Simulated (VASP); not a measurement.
All values below come from LDA (Ceperley-Alder, Perdew-Zunger), VASP's LDA PAW potentials (set 64) (plane waves; VASP).

Input for VASP

INCAR:
```
# general
SYSTEM  = MnPt3
PREC    = Accurate
ENCUT   = 300
LREAL   = .False.
LASPH   = .True.

# electronic loop
EDIFF   = 1E-6
NELM    = 100
ALGO    = Normal
LMAXMIX = 6

# smearing
ISMEAR  = -1
SIGMA   = 0.1

# spin
ISPIN   = 2

# ions
ISIF    = 2

# output
LWAVE   = .False.
LCHARG  = .False.
LORBIT  = 11
```

POSCAR:
```
MnPt3
3.95750
  1.0000000000   0.0000000000   0.0000000000
  0.0000000000   1.0000000000   0.0000000000
  0.0000000000   0.0000000000   1.0000000000
Mn Pt
1 3
Cart
  0.0000000000   0.0000000000   0.0000000000
  0.0000000000   0.5000000000   0.5000000000
  0.5000000000   0.0000000000   0.5000000000
  0.5000000000   0.5000000000   0.0000000000
```

**KPOINTS**
```
kpoints
0
G
  5 5 5
0 0 0
```

POTCAR, in this order: Mn_pv Pt (LDA.64 set). Program: vasp_std. The INCAR's line for the spin-polarised start is left out here.

Output

**OUTCAR**
```
 ion  position               nearest neighbor table
   1  0.000  0.000  0.000-   2 2.80   3 2.80   4 2.80   2 2.80   3 2.80   2 2.80   4 2.80   2 2.80
                             3 2.80   4 2.80   3 2.80   4 2.80
   2  0.000  0.500  0.500-   1 2.80   3 2.80   4 2.80   1 2.80   4 2.80   1 2.80   3 2.80   1 2.80
                             3 2.80   4 2.80   4 2.80   3 2.80
   3  0.500  0.000  0.500-   1 2.80   2 2.80   4 2.80   1 2.80   4 2.80   2 2.80   4 2.80   4 2.80
                             1 2.80   2 2.80   1 2.80   2 2.80
   4  0.500  0.500  0.000-   1 2.80   2 2.80   3 2.80   2 2.80   3 2.80   1 2.80   3 2.80   3 2.80
                             1 2.80   2 2.80   2 2.80   1 2.80
  LATTYP: Found a simple cubic cell.
 ALAT       =     3.9575000000
 Subroutine PRICEL returns:
 Original cell was already a primitive cell.
 Subroutine GETGRP returns: Found 48 space group operations
The static configuration has the point symmetry O_h .
The dynamic configuration has the point symmetry O_h .
The overall configuration has the point symmetry O_h .
 Subroutine INISYM returns: Found 48 space group operations
 Subroutine IBZKPT returns following result:
 Found     10 irreducible k-points:

 Following reciprocal coordinates:
            Coordinates               Weight
  0.000000  0.000000  0.000000      1.000000
  0.200000  0.000000  0.000000      6.000000
  0.400000  0.000000  0.000000      6.000000
  0.200000  0.200000  0.000000     12.000000
  0.400000  0.200000  0.000000     24.000000
  0.400000  0.400000  0.000000     12.000000
  0.200000  0.200000  0.200000      8.000000
  0.400000  0.200000  0.200000     24.000000
  0.400000  0.400000  0.200000     24.000000
  0.400000  0.400000  0.400000      8.000000
   k-points           NKPTS =     10   k-points in BZ     NKDIM =     10   number of bands    NBANDS=     27
   number of dos      NEDOS =    301   number of ions     NIONS =      4
   total plane-waves  NPLWV =  13824
   dimension x,y,z NGX =    24 NGY =   24 NGZ =   24
   dimension x,y,z NGXF=    48 NGYF=   48 NGZF=   48
   ions per type =               1   3
   PREC   = accura    normal or accurate (medium, high low for compatibility)
   ISTART =      0    job   : 0-new  1-cont  2-samecut
   ICHARG =      2    charge: 1-file 2-atom 10-const
   ISPIN  =      2    spin polarized calculation?
   LNONCOLLINEAR =      F non collinear calculations
   LSORBIT =      F    spin-orbit coupling
   INIWAV =      1    electr: 0-lowe 1-rand  2-diag
   ENCUT  =  300.0 eV  22.05 Ry    4.70 a.u.   5.59  5.59  5.59*2*pi/ulx,y,z
   NELM   =    100;   NELMIN=  2; NELMDL= -5     # of ELM steps
   EDIFF  = 0.1E-05   stopping-criterion for ELM
   LREAL  =      F    real-space projection
   NLSPLINE    = F    spline interpolate recip. space projectors
   LMAXMIX     =    6 max onsite mixed and CHGCAR
   VOSKOWN=      0    Vosko Wilk Nusair interpolation
   EDIFFG = 0.1E-04   stopping-criterion for IOM
   NSW    =      0    number of steps for IOM
   NBLOCK =      1;   KBLOCK =      1    inner block; outer block
   IBRION =     -1    ionic relax: 0-MD 1-quasi-New 2-CG
   NFREE  =      0    steps in history (QN), initial steepest desc. (CG)
   ISIF   =      2    stress and relaxation
   ISYM   =      2    0-nonsym 1-usesym 2-fastsym
   TEIN   =    0.0    initial temperature
   TEBEG  =    0.0;   TEEND  =   0.0 temperature during run
   SMASS  =  -3.00    Nose mass-parameter (am)
   PSTRESS=    0.0 pullay stress
   NELECT =      43.0000    total number of electrons
   EFERMI =   0.00;   METHOD = LEGACY
   ISMEAR =    -1;   SIGMA  =   0.10  broadening in eV -4-tet -1-fermi 0-gaus
   IALGO  =     38    algorithm
   LDIAG  =      T    sub-space diagonalisation (order eigenvalues)
   IMIX   =      4    mixing-type and parameters
     AMIX     =   0.40;   BMIX     =  1.00
     AMIX_MAG =   1.60;   BMIX_MAG =  1.00
     AMIN     =   0.10
   GGA     = CA    functional components
   VOSKOWN =     0    Vosko Wilk Nusair interpolation
...
```

### OSZICAR
```
       N       E                     dE             d eps       ncg     rms          rms(c)
DAV:   1     0.246639067615E+03    0.24664E+03   -0.16670E+04  1211   0.112E+03
DAV:   2    -0.225049522648E+02   -0.26914E+03   -0.25735E+03  1172   0.320E+02
DAV:   3    -0.356663386326E+02   -0.13161E+02   -0.12428E+02  1216   0.732E+01
DAV:   4    -0.359425226408E+02   -0.27618E+00   -0.27465E+00  1220   0.101E+01
DAV:   5    -0.359467009279E+02   -0.41783E-02   -0.41779E-02  1136   0.137E+00    0.232E+01
DAV:   6    -0.436278097536E+02   -0.76811E+01   -0.85123E+01  1230   0.629E+01    0.446E+01
DAV:   7    -0.330960134303E+02    0.10532E+02   -0.30031E+01  1307   0.802E+01    0.127E+01
DAV:   8    -0.330507586573E+02    0.45255E-01   -0.22947E+00  1083   0.108E+01    0.572E+00
DAV:   9    -0.331767525551E+02   -0.12599E+00   -0.25258E-01  1354   0.437E+00    0.280E+00
DAV:  10    -0.331841420733E+02   -0.73895E-02   -0.21875E-02  1189   0.140E+00    0.127E+00
DAV:  11    -0.331853571199E+02   -0.12150E-02   -0.77877E-03  1213   0.564E-01    0.462E-01
DAV:  12    -0.331851780047E+02    0.17912E-03   -0.86967E-04  1163   0.297E-01    0.184E-01
DAV:  13    -0.331850544040E+02    0.12360E-03   -0.18949E-04  1358   0.158E-01    0.662E-02
DAV:  14    -0.331850477469E+02    0.66571E-05   -0.41205E-05  1212   0.657E-02    0.202E-02
DAV:  15    -0.331850454455E+02    0.23014E-05   -0.63580E-06  1163   0.221E-02    0.735E-03
DAV:  16    -0.331850453704E+02    0.75118E-07   -0.77656E-07   549   0.631E-03
   1 F= -.33185045E+02 E0= -.33109756E+02  d E =-.150580E+00  mag=     4.1244
```

**OUTCAR**
```
------------------------ aborting loop because EDIFF is reached ----------------------------------------
  FORCE on cell =-STRESS in cart. coord.  units (eV):
  Direction    XX          YY          ZZ          XY          YZ          ZX
  --------------------------------------------------------------------------------------
  Total       -7.4119998     -7.4119998     -7.4119998     -0.0000000      0.0000000     -0.0000000
  in kB     -191.5945770   -191.5945770   -191.5945770     -0.0000000      0.0000000     -0.0000000
  external PRESSURE =    -191.5945770 kB  Pullay stress =       0.0000000 kB
  volume of cell :       61.98
      direct lattice vectors                 reciprocal lattice vectors
     3.957500000  0.000000000  0.000000000     0.252684776  0.000000000  0.000000000
     0.000000000  3.957500000  0.000000000     0.000000000  0.252684776  0.000000000
     0.000000000  0.000000000  3.957500000     0.000000000  0.000000000  0.252684776
 POSITION                                       TOTAL-FORCE (eV/Angst)
 -----------------------------------------------------------------------------------
      0.00000      0.00000      0.00000         0.000000      0.000000      0.000000
      0.00000      1.97875      1.97875         0.000000      0.000000      0.000000
      1.97875      0.00000      1.97875         0.000000      0.000000      0.000000
      1.97875      1.97875      0.00000         0.000000      0.000000      0.000000
 -----------------------------------------------------------------------------------
    total drift:                                0.000000     -0.000000     -0.000000
  FREE ENERGIE OF THE ION-ELECTRON SYSTEM (eV)
  ---------------------------------------------------
  free  energy   TOTEN  =       -33.1850453704 eV

  energy  without entropy=      -33.0344657589  energy(sigma->0) =      -33.10975556

 total charge

# of ion       s       p       d       tot
------------------------------------------
    1        0.284   6.226   4.942  11.452
    2        0.651   0.568   8.012   9.232
    3        0.651   0.568   8.012   9.232
    4        0.651   0.568   8.012   9.232
--------------------------------------------------
tot          2.238   7.932  28.979  39.149

 magnetization (x)

# of ion       s       p       d       tot
------------------------------------------
    1        0.013   0.024   3.603   3.640
    2       -0.015  -0.022   0.150   0.113
    3       -0.015  -0.022   0.150   0.113
    4       -0.015  -0.022   0.150   0.113
--------------------------------------------------
tot         -0.033  -0.043   4.054   3.978
```
(Selected blocks of OUTCAR.)

File OUTCAR:
```
 val. band max:        9.4927710927   @ k =   0.2000   0.2000   0.0000

 cond. band min:       9.5223126654   @ k =   0.4000   0.2000   0.2000


 Fermi energy:         9.5022062720

 spin component 1

 k-point     1 :       0.0000    0.0000    0.0000
  band No.  band energies     occupation
      1     -39.6822      1.00000
      2     -39.6822      1.00000
      3     -39.6822      1.00000
      4       0.1632      1.00000
      5       3.0007      1.00000
      6       3.5627      1.00000
      7       3.5627      1.00000
      8       3.7555      1.00000
      9       3.7555      1.00000
     10       3.7555      1.00000
     11       6.4043      1.00000
     12       6.4043      1.00000
     13       6.4043      1.00000
     14       8.0524      1.00000
     15       8.0524      1.00000
     16       9.1820      0.96089
     17       9.1820      0.96089
     18       9.3586      0.80778
     19       9.3586      0.80778
     20       9.3586      0.80778
     21       9.6172      0.24049
     22      10.0388      0.00465
     23      10.0388      0.00465
     24      10.0388      0.00465
     25      11.3204      0.00000
     26      11.3204      0.00000
     27      11.3204      0.00000

 k-point     2 :       0.2000    0.0000    0.0000
  band No.  band energies     occupation
      1     -39.6828      1.00000
      2     -39.6822      1.00000
      3     -39.6822      1.00000
      4       0.6528      1.00000
      5       3.2961      1.00000
      6       3.6876      1.00000
      7       3.9302      1.00000
      8       3.9428      1.00000
      9       4.0400      1.00000
     10       4.0400      1.00000
     11       6.1417      1.00000
     12       6.5956      1.00000
     13       6.5956      1.00000
     14       7.7763      1.00000
     15       8.1315      1.00000
     16       8.1315      1.00000
     17       8.1528      1.00000
     18       8.7621      0.99939
     19       8.9479      0.99610
...
```

At this cut-off the stress carries a Pulay error, which pulls relaxed volumes low.  The run has a spin-polarised start. Mn was started with a moment of 4 μB and Pt with none. With one Mn per cell all Mn moments are parallel, and other spin orders were not tried in this run. Unless said otherwise, spin-orbit coupling is left out, though it shifts the bands of the heavy elements here.

The structure comes from a computed database's MnPt3 entry (Pm-3m); how it stands against other phases isn't given here. The cell was not relaxed at this level. The k-mesh is coarse (spacing up to 0.32 per Å, 2π included), so the numbers may not be converged in it. MnPt3 is a metal here: the space between the printed valence band maximum and conduction band minimum comes from the few k-points and is no band gap. The run is one of a series of settings (KPOINTS 5×5×5 Γ-centred mesh against the base run), some of them coarse on purpose.
